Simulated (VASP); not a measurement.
# Mn3B4 (P1) in VASP: relaxation of cell and atoms with PBE

Aim: the relaxation of cell and atoms of Mn3B4 with PBE.

Program: VASP 6.6.1. These are calculated values, not measurements. Logs are shortened: lines on timing, memory, paths and dates and some standing lists are left out, and cuts for length are marked.

### Step 1. Starting point

The typed cell holds 14 atoms: a = 2.980 Å, b = 2.940 Å, c = 15.398 Å, α = 90.94°, β = 90.34°, γ = 119.41°.

The cell was built by a generator and needn't be a form met in nature.

### Step 2. Relaxation of cell and atoms, PBE, collinear spin, ferromagnetic start

File INCAR:

```
SYSTEM = Mn3B4
PREC = Normal
ENCUT = 520
EDIFF = 1E-5
ISMEAR = 0
SIGMA = 0.15
LREAL = Auto
LASPH = .TRUE.
NELM = 80
ALGO = Fast
ISIF = 3
LWAVE = .FALSE.
LCHARG = .FALSE.
ISPIN = 2
MAGMOM = 1.85 1.53 1.53 1.53 1.85 1.53 -0.05 -0.06 -0.05 -0.06 -0.05 -0.06 -0.05 -0.06
LORBIT = 11
LMAXMIX = 4
GGA = PE
IBRION = 2
NSW = 110
EDIFFG = -0.03
ISYM = 0
KPAR = 8
```

File KPOINTS:

```
Automatic mesh
0
G
  9 9 2
  0 0 0
```

File POSCAR:

```
Mn3B4
1.0
    2.9798587600      0.0265937100     -0.0086231500
   -1.4668985300      2.5483268300     -0.0242357900
   -0.0442610200     -0.1691961500     15.3966507700
Mn B
6 8
Direct
    0.2996380900      0.6608418600      0.2525155900
    0.3451777900      0.6696615100      0.0615174000
    0.3291464600      0.6527454800      0.4306162600
    0.6516373600      0.3568399700      0.5622617000
    0.6668043900      0.3358671300      0.7516860200
    0.6626227500      0.3400188800      0.9318899400
    0.9658038100      0.9776395900      0.3499591700
    0.6401685900      0.3403961100      0.3483039900
    0.9770095500      0.9985116900      0.1574354200
    0.6911518700      0.3492802100      0.1488244500
    0.9924845800      0.9893935100      0.6534720000
    0.3554034700      0.6423771600      0.6503175000
    0.9913471700      0.0019904300      0.8450717200
    0.3043323200      0.6671532900      0.8460139400
```

Potentials or basis: VASP PAW PBE potentials, release 64 (Mn_pv, B).

Launch:

```sh
cat potpaw_PBE.64/Mn_pv/POTCAR potpaw_PBE.64/B/POTCAR > POTCAR
mpirun -np 8 vasp_std > vasp.out
```

OUTCAR:

```text
SYSTEM = Mn3B4
   PREC = Normal
   ENCUT = 520
   EDIFF = 1E-5
   ISMEAR = 0
   LREAL = Auto
   LASPH = .TRUE.
   NELM = 80
   ISIF = 3
   ISPIN = 2
   LORBIT = 11
   GGA = PE
   IBRION = 2
   NSW = 110
   EDIFFG = -0.03
   ISYM = 0

 ion  position               nearest neighbor table
   1  0.300  0.661  0.253-   9 2.22  10 2.23   7 2.23   9 2.24   8 2.25   8 2.26   7 2.27   8 2.28
                             9 2.31   7 2.33  10 2.40  10 2.41   3 2.74   2 2.94
   2  0.345  0.670  0.062-  10 2.18  10 2.18  10 2.18   9 2.19   9 2.30   9 2.31   6 2.58   6 2.65
                             6 2.66   1 2.94
   3  0.329  0.653  0.431-   8 2.03   7 2.08   7 2.11   7 2.16   8 2.18   8 2.19   4 2.58   4 2.68
                             4 2.71   1 2.74
   4  0.652  0.357  0.562-  12 2.01  11 2.12  11 2.24  12 2.27  11 2.30  12 2.31   3 2.58   3 2.68
                             3 2.71   5 2.92
   5  0.667  0.336  0.752-  14 2.18  13 2.21  13 2.22  12 2.23  14 2.27  11 2.28  11 2.28  13 2.29
                            14 2.29  11 2.29  12 2.34  12 2.39   6 2.77   4 2.92
   6  0.663  0.340  0.932-  14 2.14  14 2.15  13 2.16  13 2.18  13 2.18  14 2.20   2 2.58   2 2.65
                             2 2.66   5 2.77
   7  0.966  0.978  0.350-   8 1.63   8 1.75   8 1.76   3 2.08   3 2.11   3 2.16   1 2.23   1 2.27
                             1 2.33
   8  0.640  0.340  0.348-   7 1.63   7 1.75   7 1.76   3 2.03   3 2.18   3 2.19   1 2.25   1 2.26
                             1 2.28
   9  0.977  0.999  0.157-  10 1.63  10 1.67  10 1.86   2 2.19   1 2.22   1 2.24   2 2.30   1 2.31
                             2 2.31
  10  0.691  0.349  0.149-   9 1.63   9 1.67   9 1.86   2 2.18   2 2.18   2 2.18   1 2.23   1 2.40
                             1 2.41
  11  0.992  0.989  0.653-  12 1.66  12 1.68  12 1.82   4 2.12   4 2.24   5 2.28   5 2.28   5 2.29
                             4 2.30
  12  0.355  0.642  0.650-  11 1.66  11 1.68  11 1.82   4 2.01   5 2.23   4 2.27   4 2.31   5 2.34
                             5 2.39
  13  0.991  0.002  0.845-  14 1.66  14 1.70  14 1.78   6 2.16   6 2.18   6 2.18   5 2.21   5 2.22
                             5 2.29
  14  0.304  0.667  0.846-  13 1.66  13 1.70  13 1.78   6 2.14   6 2.15   5 2.18   6 2.20   5 2.27
                             5 2.29

IMPORTANT INFORMATION: All symmetrisations will be switched off!
NOSYMM: (Re-)initialisation of all symmetry stuff for point group C_1.

----------------------------------------------------------------------------------------

                                     Primitive cell

  volume of cell :     117.5022

  direct lattice vectors                    reciprocal lattice vectors
     2.979858760  0.026593710 -0.008623150     0.333879791  0.192221117  0.003072157
    -1.466898530  2.548326830 -0.024235790    -0.003472234  0.390456327  0.004280803
    -0.044261020 -0.169196150 15.396650770     0.000181529  0.000722272  0.064957649

  length of vectors
     2.979989902  2.940467361 15.397644018     0.385271477  0.390495230  0.064961918

  position of ions in fractional coordinates (direct lattice)
     0.299638090  0.660841860  0.252515590
     0.345177790  0.669661510  0.061517400
     0.329146460  0.652745480  0.430616260
     0.651637360  0.356839970  0.562261700
     0.666804390  0.335867130  0.751686020
     0.662622750  0.340018880  0.931889940
     0.965803810  0.977639590  0.349959170
     0.640168590  0.340396110  0.348303990
     0.977009550  0.998511690  0.157435420
     0.691151870  0.349280210  0.148824450
     0.992484580  0.989393510  0.653472000
     0.355403470  0.642377160  0.650317500
     0.991347170  0.001990430  0.845071720
     0.304332320  0.667153290  0.846013940

  ion indices of the primitive-cell ions
   primitive index   ion index
                 1           1
                 2           2
                 3           3
                 4           4
                 5           5
                 6           6
                 7           7
                 8           8
                 9           9
                10          10
                11          11
                12          12
                13          13
                14          14

----------------------------------------------------------------------------------------

 KPOINTS: Automatic mesh

Automatic generation of k-mesh.
 Grid dimensions read from file:
 generate k-points for:    9    9    2

 Generating k-lattice:

[... 79 lines left out ...]
   IMIX   =      4    mixing-type and parameters
     AMIX     =   0.40;   BMIX     =  1.00
     AMIX_MAG =   1.60;   BMIX_MAG =  1.00
  volume/ion in A,a.u.               =       8.39        56.64
  Fermi-wavevector in a.u.,A,eV,Ry     =   1.561683  2.951153 33.182628  2.438854
  Thomas-Fermi vector in A             =   2.664713
   LORBIT       =     11    0 simple, 1 ext, 2 COOP (PROOUT), +10 PAW based schemes
   GGA     = PE    functional components
   LHFCALC =     F    Hartree Fock is set to
   AEXX    =    0.0000 exact exchange contribution
   IVDW    =     0    specifies the selected vdW correction
   LEPSILON=     F    determine dielectric tensor
   LRPA    =     F    only Hartree local field effects (RPA)
 conjugate gradient relaxation of ions
 spin polarized calculation
 RMM-DIIS sequential band-by-band and
 Gauss-broadening in eV      SIGMA  =   0.15
  energy-cutoff  :      520.00
  volume of cell :      117.50
 maximum number of plane-waves:      3224
   NGX = 11   NGY = 11   NGZ = 57

--------------------------------------- Ionic step        1  -------------------------------------------

 number of electron     101.9999909 magnetization       9.4994447

 Free energy of the ion-electron system (eV)
  ---------------------------------------------------
  ext. energy  EPLUGINS =         0.00000000
  ---------------------------------------------------
  free energy    TOTEN  =      -110.64040630 eV

  energy without entropy =     -110.56957436  energy(sigma->0) =     -110.60499033

------------------------ aborting loop because EDIFF is reached ----------------------------------------

  FORCE on cell =-STRESS in cart. coord.  units (eV):
  Direction    XX          YY          ZZ          XY          YZ          ZX
  --------------------------------------------------------------------------------------
  -------------------------------------------------------------------------------------
  Total       -2.0081840      1.3255231     -2.2310959     -2.9895481      2.9782487     -0.7416786
  in kB      -27.3821930     18.0739063    -30.4216638    -40.7633877     40.6093170    -10.1130108
  external PRESSURE =     -13.2433168 kB  Pullay stress =       0.0000000 kB
[... 125 lines left out ...]
  FREE ENERGIE OF THE ION-ELECTRON SYSTEM (eV)
  ---------------------------------------------------
  free  energy   TOTEN  =      -111.2340200495 eV

  energy  without entropy=     -111.1649480004  energy(sigma->0) =     -111.19948402

[... ionic steps 4 to 18 ...]

--------------------------------------- Ionic step       19  -------------------------------------------

 number of electron     102.0000023 magnetization       9.0791545

------------------------ aborting loop because EDIFF is reached ----------------------------------------
[... 91 lines left out ...]
--------------------------------------- Ionic step       21  -------------------------------------------

 number of electron     102.0000029 magnetization       9.0779082

 Free energy of the ion-electron system (eV)
  ---------------------------------------------------
  ext. energy  EPLUGINS =         0.00000000
  ---------------------------------------------------
  free energy    TOTEN  =      -111.40611033 eV

  energy without entropy =     -111.33304493  energy(sigma->0) =     -111.36957763

 E-fermi :   9.5374     XC(G=0): -13.2091

 val. band max:        9.5289082148   @ k =  -0.3333   0.2222   0.0000
 cond. band min:       9.5484571071   @ k =   0.1111   0.0000   0.0000
 fundamental gap:      0.0195488922
 Fermi energy:         9.5373567228

 spin component 1

 k-point     1 :       0.0000    0.0000    0.0000
  band No.  band energies     occupation
      1     -39.6754      1.00000
      2     -39.6682      1.00000
      3     -39.5673      1.00000
      4     -39.5657      1.00000
      5     -39.5597      1.00000
      6     -39.5586      1.00000
[... 1573 lines left out ...]
     62      11.4375      0.00000
     63      11.5270      0.00000

 [... further k-points ...]

 spin component 2

 k-point     1 :       0.0000    0.0000    0.0000
  band No.  band energies     occupation
      1     -37.7974      1.00000
      2     -37.7750      1.00000
      3     -37.7025      1.00000
      4     -37.6635      1.00000
      5     -37.5646      1.00000
      6     -37.5638      1.00000
[... 1573 lines left out ...]
     62      12.4437      0.00000
     63      12.4851      0.00000

 [... further k-points ...]

 [bands above 63 left out]

------------------------ aborting loop because EDIFF is reached ----------------------------------------

  FORCE on cell =-STRESS in cart. coord.  units (eV):
  Direction    XX          YY          ZZ          XY          YZ          ZX
  --------------------------------------------------------------------------------------
  -------------------------------------------------------------------------------------
  Total       -0.0976338     -0.0269540     -0.1630610      0.0758915     -0.0197946     -0.0759334
  in kB       -1.3474991     -0.3720069     -2.2504958      1.0474214     -0.2731967     -1.0479993
  external PRESSURE =      -1.3233339 kB  Pullay stress =       0.0000000 kB
[... 29 lines left out ...]
  FREE ENERGIE OF THE ION-ELECTRON SYSTEM (eV)
  ---------------------------------------------------
  free  energy   TOTEN  =      -111.4061103332 eV

  energy  without entropy=     -111.3330449270  energy(sigma->0) =     -111.36957763

 reached required accuracy - stopping structural energy minimisation

 total charge

# of ion       s       p       d       tot
------------------------------------------
    1        0.282   6.357   5.298  11.937
    2        0.319   6.351   5.236  11.906
    3        0.319   6.352   5.235  11.907
    4        0.319   6.352   5.237  11.908
    5        0.282   6.357   5.305  11.944
    6        0.319   6.351   5.235  11.905
    7        0.697   1.360   0.000   2.056
    8        0.695   1.363   0.000   2.057
    9        0.696   1.359   0.000   2.055
   10        0.694   1.362   0.000   2.057
   11        0.697   1.359   0.000   2.056
   12        0.695   1.363   0.000   2.057
   13        0.697   1.359   0.000   2.055
   14        0.695   1.362   0.000   2.057
--------------------------------------------------
tot          7.406  49.006  31.546  87.958

 magnetization (x)

# of ion       s       p       d       tot
------------------------------------------
    1        0.008   0.010   1.808   1.826
    2        0.003  -0.006   1.504   1.502
    3        0.003  -0.006   1.493   1.491
    4        0.003  -0.005   1.503   1.501
    5        0.008   0.010   1.807   1.825
    6        0.003  -0.006   1.500   1.498
    7       -0.012  -0.040   0.000  -0.051
    8       -0.012  -0.044   0.000  -0.056
    9       -0.012  -0.040   0.000  -0.051
   10       -0.012  -0.044   0.000  -0.056
   11       -0.012  -0.040   0.000  -0.051
   12       -0.012  -0.045   0.000  -0.056
   13       -0.012  -0.040   0.000  -0.051
   14       -0.011  -0.044   0.000  -0.056
--------------------------------------------------
tot         -0.062  -0.339   9.615   9.214
```

It took 14 min on 8 MPI ranks of Intel Xeon 6975P-C (Granite Rapids), shared host; peak memory 0.78 GiB.

What came out:

```yaml
Free_energy: -111.4061 eV
Relaxed_volume: 8.29 Å³/atom
Relaxed_cell: a = 2.968 Å, b = 2.968 Å, c = 15.218 Å, α = 90.04°, β = 89.89°, γ = 120.01°
Space_group_after_relaxing_to_0.05_Å: P6_3/mmc (No. 194)
Energy_gained_by_relaxing: 54.7 meV/atom
Ionic_steps: 21
Pressure_after_relaxing: -0.1 GPa
Largest_force_after_relaxing: 0.022 eV/Å
Band_gap_on_the_k_mesh: none (metal or under the smearing width)
Net_moment: 9.08 μB per cell
Site_moments: Mn +1.83, +1.50, +1.49, +1.82; B -0.05, -0.06 μB
Valence_electrons_inside_the_program's_atomic_spheres: Mn 11.94, 11.91, 11.90; B 2.06
```

Forces on the atoms (eV/Å):
```
Mn   0.009 -0.002 -0.003
Mn   0.007 -0.012  0.005
Mn   0.004  0.005  0.007
Mn   0.004  0.000 -0.001
Mn   0.006  0.007  0.010
Mn  -0.007  0.009  0.010
B    0.011  0.012 -0.015
B    0.011 -0.008  0.000
B   -0.012 -0.012 -0.003
B   -0.016 -0.004  0.000
B   -0.011  0.000 -0.004
B   -0.015  0.005  0.005
B    0.001 -0.002 -0.007
B    0.008  0.001 -0.004
```

Step by step:
```tsv
step	energy change (eV)	largest force (eV/Å)	pressure (GPa)	volume (Å³)
1	0.0000	2.5282	-1.32	117.50
2	-0.5408	1.3855	-0.08	116.30
3	-0.5936	0.8807	-1.03	116.58
4	-0.7214	0.5140	1.29	115.55
5	-0.7238	0.5480	1.73	115.39
6	-0.7511	0.3258	-1.00	116.59
7	-0.7525	0.2375	-0.59	116.37
8	-0.7604	0.1145	-0.09	116.11
9	-0.7606	0.1524	0.06	116.04
10	-0.7631	0.0685	0.14	115.99
11	-0.7630	0.0831	0.13	115.98
12	-0.7631	0.0756	0.16	115.98
13	-0.7640	0.0500	-0.12	116.11
14	-0.7640	0.0517	-0.15	116.11
15	-0.7646	0.0386	0.08	116.03
16	-0.7646	0.0533	0.17	116.00
17	-0.7651	0.0473	0.06	116.06
18	-0.7651	0.0871	-0.25	116.21
19	-0.7654	0.0551	-0.18	116.14
20	-0.7653	0.0453	-0.08	116.11
21	-0.7657	0.0223	-0.13	116.09
```

Final structure:
```yaml
crystal:
  lattice:
    - [2.96830, -0.00011, 0.00273]
    - [-1.48416, 2.56998, -0.00104]
    - [0.01397, 0.00308, 15.21791]
  atoms:
    - { symbol: Mn, position: [0.31984, 0.66316, 0.24943] }
    - { symbol: Mn, position: [0.32589, 0.66572, 0.06723] }
    - { symbol: Mn, position: [0.31849, 0.66208, 0.43129] }
    - { symbol: Mn, position: [0.66170, 0.33384, 0.56715] }
    - { symbol: Mn, position: [0.65900, 0.33284, 0.74913] }
    - { symbol: Mn, position: [0.66026, 0.33523, 0.93132] }
    - { symbol: B, position: [0.98554, 0.99567, 0.34751] }
    - { symbol: B, position: [0.65225, 0.32918, 0.34769] }
    - { symbol: B, position: [0.99084, 0.99834, 0.15127] }
    - { symbol: B, position: [0.65751, 0.33154, 0.15098] }
    - { symbol: B, position: [0.99415, 0.99989, 0.65115] }
    - { symbol: B, position: [0.32766, 0.66654, 0.65082] }
    - { symbol: B, position: [0.99314, 0.00099, 0.84734] }
    - { symbol: B, position: [0.32646, 0.66768, 0.84757] }
```

Levels at points of the mesh, in eV from the Fermi level:
Spin up:
```
           k point  band 54  band 55  band 56  band 57  band 58  band 59
(0.00, 0.00, 0.00)    -0.54    -0.53    -0.44     0.24     0.64     1.00
(0.00, 0.00, 0.50)    -0.64    -0.51    -0.50     0.40     0.42     1.03
```
Spin down:
| k point | band 42 | band 43 | band 44 | band 45 | band 46 | band 47 | band 48 | band 49 | band 50 | band 51 |
| --- | --- | --- | --- | --- | --- | --- | --- | --- | --- | --- |
| (0.00, 0.00, 0.00) | -0.92 | -0.62 | -0.62 | -0.60 | -0.59 | -0.25 | -0.25 | -0.16 | -0.15 | 0.21 |
| (0.00, 0.00, 0.50) | -0.61 | -0.60 | -0.60 | -0.59 | -0.59 | -0.44 | -0.44 | -0.44 | -0.44 | 0.52 |
